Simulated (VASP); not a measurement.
Calculation: PBEsol GGA, VASP's PBE PAW potentials (set 64) (plane waves; VASP).

VASP input:

INCAR:
```
! general
SYSTEM   =  GdN
PREC     =  Accurate
ENCUT    =  650
LREAL    =  .FALSE.
LASPH    =  .TRUE.

! electronic loop
EDIFF    =  1E-7
NELM     =  100
ALGO     =  Normal
LMAXMIX  =  6

! smearing
ISMEAR   =  1
SIGMA    =  0.1

! functional
GGA      =  PS

! ions
IBRION   =  6
NSW      =  1
ISIF     =  3
POTIM    =  0.015
NFREE    =  2

! output
LWAVE    =  .FALSE.
LCHARG   =  .FALSE.
```

**POSCAR**
```
GdN
1.0
  0.0000000000   2.4627070126   2.4627070126
  2.4627070126   0.0000000000   2.4627070126
  2.4627070126   2.4627070126   0.0000000000
Gd N
1 1
Cart
  0.0000000000   0.0000000000   0.0000000000
  2.4627070126   2.4627070126   2.4627070126
```

**KPOINTS**
```
Automatic mesh
0
Gamma
12 12 12
0 0 0
```

POTCAR, in this order: Gd_3 N (PBE.64 set). Program: vasp_std.

Output of the run:

### OUTCAR
```
 ion  position               nearest neighbor table
   1  0.000  0.000  0.000-   2 2.46   2 2.46   2 2.46   2 2.46   2 2.46   2 2.46
   2  0.500  0.500  0.500-   1 2.46   1 2.46   1 2.46   1 2.46   1 2.46   1 2.46
  LATTYP: Found a face centered cubic cell.
 ALAT       =     4.9254140252
 Subroutine PRICEL returns:
 Original cell was already a primitive cell.
 Subroutine GETGRP returns: Found 48 space group operations
The static configuration has the point symmetry O_h .
The dynamic configuration has the point symmetry O_h .
 Subroutine INISYM returns: Found 48 space group operations
 Subroutine IBZKPT returns following result:
 Found     72 irreducible k-points:

 Following reciprocal coordinates:
            Coordinates               Weight
  0.000000  0.000000  0.000000      1.000000
  0.083333  0.000000  0.000000      8.000000
  0.166667  0.000000  0.000000      8.000000
  0.250000  0.000000  0.000000      8.000000
  0.333333  0.000000  0.000000      8.000000
  0.416667  0.000000  0.000000      8.000000
  0.500000  0.000000  0.000000      4.000000
  0.083333  0.083333  0.000000      6.000000
  0.166667  0.083333  0.000000     24.000000
...
```

OSZICAR:
```
...
DAV:   9    -0.171236463361E+02   -0.15556E-07   -0.29116E-08  7950   0.158E-03
   8 F= -.17123646E+02 E0= -.17123677E+02  d E =0.914775E-04
       N       E                     dE             d eps       ncg     rms          rms(c)
DAV:   1    -0.171324791486E+02   -0.88328E-02   -0.62945E-01 11402   0.667E+00    0.640E-01
DAV:   2    -0.171268607063E+02    0.56184E-02   -0.74387E-03 13999   0.874E-01    0.370E-01
DAV:   3    -0.171236201275E+02    0.32406E-02   -0.31455E-03 14409   0.593E-01    0.869E-02
DAV:   4    -0.171236478647E+02   -0.27737E-04   -0.36725E-04 12911   0.165E-01    0.533E-02
DAV:   5    -0.171236461354E+02    0.17294E-05   -0.13135E-05 14620   0.289E-02    0.237E-02
DAV:   6    -0.171236463369E+02   -0.20160E-06   -0.11881E-06 14850   0.111E-02    0.192E-03
DAV:   7    -0.171236463308E+02    0.61249E-08   -0.81855E-08  8173   0.258E-03
   9 F= -.17123646E+02 E0= -.17123677E+02  d E =0.915496E-04
       N       E                     dE             d eps       ncg     rms          rms(c)
DAV:   1    -0.171205201149E+02    0.31262E-02   -0.61558E-01 11446   0.655E+00    0.436E-01
DAV:   2    -0.171207856671E+02   -0.26555E-03   -0.66218E-03 14130   0.819E-01    0.258E-01
DAV:   3    -0.171229594138E+02   -0.21737E-02   -0.15044E-03 15014   0.408E-01    0.551E-02
DAV:   4    -0.171233610107E+02   -0.40160E-03   -0.19276E-04 13413   0.121E-01    0.327E-02
DAV:   5    -0.171234984805E+02   -0.13747E-03   -0.90134E-06 15237   0.247E-02    0.153E-02
DAV:   6    -0.171236306659E+02   -0.13219E-03   -0.11287E-06 15091   0.116E-02    0.153E-03
DAV:   7    -0.171236392670E+02   -0.86011E-05   -0.11404E-07  9629   0.300E-03    0.607E-04
DAV:   8    -0.171236442900E+02   -0.50230E-05   -0.92915E-09  7846   0.106E-03    0.102E-04
DAV:   9    -0.171236457603E+02   -0.14703E-05   -0.18727E-09  7102   0.416E-04    0.686E-05
DAV:  10    -0.171236462462E+02   -0.48584E-06   -0.33376E-10  6859   0.181E-04    0.250E-05
DAV:  11    -0.171236462944E+02   -0.48206E-07   -0.10217E-10  6523   0.827E-05
  10 F= -.17123646E+02 E0= -.17123677E+02  d E =0.915055E-04
       N       E                     dE             d eps       ncg     rms          rms(c)
DAV:   1    -0.171324316586E+02   -0.87854E-02   -0.64404E-01 11298   0.680E+00    0.642E-01
DAV:   2    -0.171268563008E+02    0.55754E-02   -0.79305E-03 13489   0.905E-01    0.371E-01
DAV:   3    -0.171236172440E+02    0.32391E-02   -0.31104E-03 14703   0.590E-01    0.867E-02
DAV:   4    -0.171236457259E+02   -0.28482E-04   -0.29679E-04 13060   0.151E-01    0.472E-02
DAV:   5    -0.171236463078E+02   -0.58193E-06   -0.56202E-06 15712   0.202E-02    0.117E-02
DAV:   6    -0.171236463065E+02    0.13279E-08   -0.68992E-07 13849   0.721E-03
  11 F= -.17123646E+02 E0= -.17123677E+02  d E =0.915870E-04
       N       E                     dE             d eps       ncg     rms          rms(c)
DAV:   1    -0.171281234538E+02   -0.44771E-02   -0.58265E-01 11589   0.632E+00    0.437E-01
DAV:   2    -0.171256260158E+02    0.24974E-02   -0.70109E-03 13996   0.833E-01    0.258E-01
DAV:   3    -0.171236798701E+02    0.19461E-02   -0.15487E-03 15144   0.421E-01    0.499E-02
DAV:   4    -0.171236602665E+02    0.19604E-04   -0.20279E-04 13288   0.125E-01    0.291E-02
DAV:   5    -0.171236529225E+02    0.73440E-05   -0.77255E-06 15167   0.228E-02    0.151E-02
DAV:   6    -0.171236463480E+02    0.65744E-05   -0.12594E-06 15114   0.122E-02    0.154E-03
DAV:   7    -0.171236463638E+02   -0.15764E-07   -0.12455E-07  9790   0.316E-03
  12 F= -.17123646E+02 E0= -.17123677E+02  d E =0.915263E-04
       N       E                     dE             d eps       ncg     rms          rms(c)
DAV:   1    -0.171323894952E+02   -0.87431E-02   -0.65692E-01 11317   0.684E+00    0.642E-01
DAV:   2    -0.171268565542E+02    0.55329E-02   -0.83436E-03 13244   0.918E-01    0.371E-01
DAV:   3    -0.171236174554E+02    0.32391E-02   -0.30919E-03 14633   0.589E-01    0.870E-02
DAV:   4    -0.171236462536E+02   -0.28798E-04   -0.31719E-04 13070   0.156E-01    0.490E-02
DAV:   5    -0.171236461536E+02    0.10001E-06   -0.85419E-06 15136   0.234E-02    0.203E-02
DAV:   6    -0.171236463054E+02   -0.15181E-06   -0.62088E-07 14386   0.836E-03    0.177E-03
DAV:   7    -0.171236463037E+02    0.17204E-08   -0.44667E-08  8100   0.195E-03
  13 F= -.17123646E+02 E0= -.17123677E+02  d E =0.915431E-04
       N       E                     dE             d eps       ncg     rms          rms(c)
DAV:   1    -0.171231450789E+02    0.50123E-03   -0.60197E-01  3592   0.755E+00    0.457E-01
DAV:   2    -0.171254553801E+02   -0.23103E-02   -0.28940E-02  4462   0.151E+00    0.249E-01
DAV:   3    -0.171257133121E+02   -0.25793E-03   -0.83725E-04  4859   0.304E-01    0.692E-02
DAV:   4    -0.171259867811E+02   -0.27347E-03   -0.14268E-04  5062   0.116E-01    0.289E-02
DAV:   5    -0.171260434846E+02   -0.56703E-04   -0.14463E-05  4578   0.346E-02    0.981E-03
DAV:   6    -0.171260619471E+02   -0.18463E-04   -0.24564E-06  4975   0.134E-02    0.269E-03
DAV:   7    -0.171260697397E+02   -0.77926E-05   -0.11831E-07  3101   0.377E-03    0.659E-04
DAV:   8    -0.171260721974E+02   -0.24577E-05   -0.24277E-08  2717   0.161E-03    0.254E-04
DAV:   9    -0.171260732954E+02   -0.10980E-05   -0.40354E-09  2444   0.735E-04    0.727E-05
DAV:  10    -0.171260734881E+02   -0.19263E-06   -0.77627E-10  2318   0.273E-04    0.272E-05
DAV:  11    -0.171260735763E+02   -0.88275E-07   -0.24700E-10  2195   0.149E-04
  14 F= -.17126074E+02 E0= -.17126096E+02  d E =0.685964E-04
       N       E                     dE             d eps       ncg     rms          rms(c)
DAV:   1    -0.171223904569E+02    0.36830E-02   -0.93273E-01  3586   0.912E+00    0.658E-01
DAV:   2    -0.171261152684E+02   -0.37248E-02   -0.39044E-02  4318   0.170E+00    0.356E-01
DAV:   3    -0.171260711967E+02    0.44072E-04   -0.56086E-04  4632   0.232E-01    0.921E-02
DAV:   4    -0.171260760647E+02   -0.48680E-05   -0.51989E-05  4445   0.708E-02    0.373E-02
DAV:   5    -0.171260735750E+02    0.24898E-05   -0.84512E-06  4225   0.286E-02    0.664E-03
DAV:   6    -0.171260735936E+02   -0.18614E-07   -0.13903E-06  4465   0.105E-02    0.181E-03
DAV:   7    -0.171260735908E+02    0.28208E-08   -0.36869E-08  2519   0.189E-03
  15 F= -.17126074E+02 E0= -.17126096E+02  d E =0.685938E-04
       N       E                     dE             d eps       ncg     rms          rms(c)
DAV:   1    -0.171236997947E+02    0.23738E-02   -0.11679E+00  3586   0.103E+01    0.141E-01
DAV:   2    -0.171261662233E+02   -0.24664E-02   -0.26343E-02  4226   0.158E+00    0.652E-02
DAV:   3    -0.171260983974E+02    0.67826E-04   -0.21773E-04  4734   0.149E-01    0.386E-02
DAV:   4    -0.171260731074E+02    0.25290E-04   -0.97117E-05  4323   0.834E-02    0.103E-02
DAV:   5    -0.171260740062E+02   -0.89883E-06   -0.13065E-05  4245   0.313E-02    0.720E-03
DAV:   6    -0.171260736153E+02    0.39090E-06   -0.11208E-06  4868   0.102E-02    0.902E-04
DAV:   7    -0.171260736312E+02   -0.15849E-07   -0.17590E-07  3824   0.356E-03
  16 F= -.17126074E+02 E0= -.17126096E+02  d E =0.685975E-04
       N       E                     dE             d eps       ncg     rms          rms(c)
DAV:   1    -0.171260951560E+02   -0.21541E-04   -0.27352E+00  3604   0.122E+01    0.589E-01
DAV:   2    -0.171266059762E+02   -0.51082E-03   -0.20158E-02  4444   0.129E+00    0.411E-01
DAV:   3    -0.171261028113E+02    0.50316E-03   -0.22047E-03  4322   0.376E-01    0.122E-01
DAV:   4    -0.171260806468E+02    0.22165E-04   -0.42503E-04  4374   0.164E-01    0.442E-02
DAV:   5    -0.171260745468E+02    0.61000E-05   -0.18300E-05  4271   0.430E-02    0.228E-02
DAV:   6    -0.171260736313E+02    0.91541E-06   -0.56581E-06  4380   0.207E-02    0.282E-03
DAV:   7    -0.171260736241E+02    0.72721E-08   -0.53150E-07  4145   0.654E-03
  17 F= -.17126074E+02 E0= -.17126097E+02  d E =0.686308E-04
```

OUTCAR:
```
------------------------ aborting loop because EDIFF is reached ----------------------------------------
  FORCE on cell =-STRESS in cart. coord.  units (eV):
  Direction    XX          YY          ZZ          XY          YZ          ZX
  --------------------------------------------------------------------------------------
  Total       -0.0291261     -0.0413744     -0.0413744      0.0000000      0.0000000     -0.0000000
  in kB       -1.5621572     -2.2190865     -2.2190865      0.0000000      0.0000000     -0.0000000
  external PRESSURE =      -2.0001101 kB  Pullay stress =       0.0000000 kB
  volume of cell :       29.87
      direct lattice vectors                 reciprocal lattice vectors
     0.000000000  2.462707013  2.462707013    -0.203028617  0.203028617  0.203028617
     2.462707013  0.000000000  2.462707013     0.203028617 -0.203028617  0.203028617
     2.462707013  2.462707013  0.000000000     0.203028617  0.203028617 -0.203028617
 POSITION                                       TOTAL-FORCE (eV/Angst)
 -----------------------------------------------------------------------------------
      0.00000      0.00000      0.00000         0.001625      0.000000      0.000000
      2.44771      2.46271      2.46271        -0.001625      0.000000      0.000000
 -----------------------------------------------------------------------------------
    total drift:                                0.000033     -0.000000     -0.000000
  FREE ENERGIE OF THE ION-ELECTRON SYSTEM (eV)
  ---------------------------------------------------
  free  energy   TOTEN  =       -17.1260736241 eV

  energy  without entropy=      -17.1261422549  energy(sigma->0) =      -17.12609650

   1 f  =    0.007198 THz     0.045229 2PiTHz    0.240115 cm-1     0.029770 meV
             X         Y         Z           dx          dy          dz
      0.000000  0.000000  0.000000     0.013421   -0.064448   -0.954545
      2.462707  2.462707  2.462707     0.004078   -0.019581   -0.290017

   2 f  =    0.007198 THz     0.045229 2PiTHz    0.240115 cm-1     0.029770 meV
             X         Y         Z           dx          dy          dz
      0.000000  0.000000  0.000000     0.950094   -0.111246    0.020870
      2.462707  2.462707  2.462707     0.288665   -0.033800    0.006341

   3 f  =    0.007198 THz     0.045229 2PiTHz    0.240115 cm-1     0.029770 meV
             X         Y         Z           dx          dy          dz
      0.000000  0.000000  0.000000     0.112388    0.948136   -0.062435
      2.462707  2.462707  2.462707     0.034147    0.288070   -0.018969

   4 f/i=    1.443902 THz     9.072305 2PiTHz   48.163393 cm-1     5.971497 meV
             X         Y         Z           dx          dy          dz
      0.000000  0.000000  0.000000    -0.123148   -0.263333    0.000000
      2.462707  2.462707  2.462707     0.405324    0.866719    0.000000

   5 f/i=    1.443902 THz     9.072305 2PiTHz   48.163393 cm-1     5.971497 meV
             X         Y         Z           dx          dy          dz
      0.000000  0.000000  0.000000     0.000000    0.000000   -0.290706
      2.462707  2.462707  2.462707     0.000000   -0.000000    0.956812

   6 f/i=    1.443902 THz     9.072305 2PiTHz   48.163393 cm-1     5.971497 meV
             X         Y         Z           dx          dy          dz
      0.000000  0.000000  0.000000     0.263333   -0.123148   -0.000000
      2.462707  2.462707  2.462707    -0.866719    0.405324    0.000000

 ELASTIC MODULI CONTR FROM IONIC RELAXATION (kBar)
 Direction    XX          YY          ZZ          XY          YZ          ZX
 --------------------------------------------------------------------------------
 XX           0.0000      0.0000      0.0000      0.0000      0.0000      0.0000
 YY           0.0000      0.0000      0.0000      0.0000      0.0000      0.0000
 ZZ           0.0000      0.0000      0.0000      0.0000      0.0000      0.0000
 XY           0.0000      0.0000      0.0000      0.0000      0.0000      0.0000
 YZ           0.0000      0.0000      0.0000      0.0000      0.0000      0.0000
 ZX           0.0000      0.0000      0.0000      0.0000      0.0000      0.0000
 --------------------------------------------------------------------------------

 TOTAL ELASTIC MODULI (kBar)
 Direction    XX          YY          ZZ          XY          YZ          ZX
 --------------------------------------------------------------------------------
 XX        3518.3964    779.7149    779.7149      0.0000     -0.0000      0.0000
 YY         779.7149   3518.3964    779.7149     -0.0000      0.0000     -0.0000
 ZZ         779.7149    779.7149   3518.3964     -0.0000     -0.0000      0.0000
 XY           0.0000     -0.0000     -0.0000   1146.3378      0.0000      0.0000
 YZ          -0.0000      0.0000     -0.0000      0.0000   1146.3378     -0.0000
 ZX           0.0000     -0.0000      0.0000      0.0000     -0.0000   1146.3378
 --------------------------------------------------------------------------------
```
(Selected blocks of OUTCAR.)

The 4f electrons are frozen in the core of the lanthanide potential, so 4f levels, which can set the real gap, and their magnetism are missing. Finite-difference elastic constants of metals are sensitive to mesh and smearing; shear constants can be off by tens of GPa.

The compound is GdN in the rock salt structure. It was relaxed first, with its symmetry held, and run without spin polarisation. The three optical modes at Γ come out imaginary (f/i, 48 cm-1), so in this model the structure is a saddle point, and the elastic constants are those of the symmetry-held cell. Real GdN is a ferromagnet that does crystallise in the rock salt structure, so this instability shouldn't be taken as a property of the material.
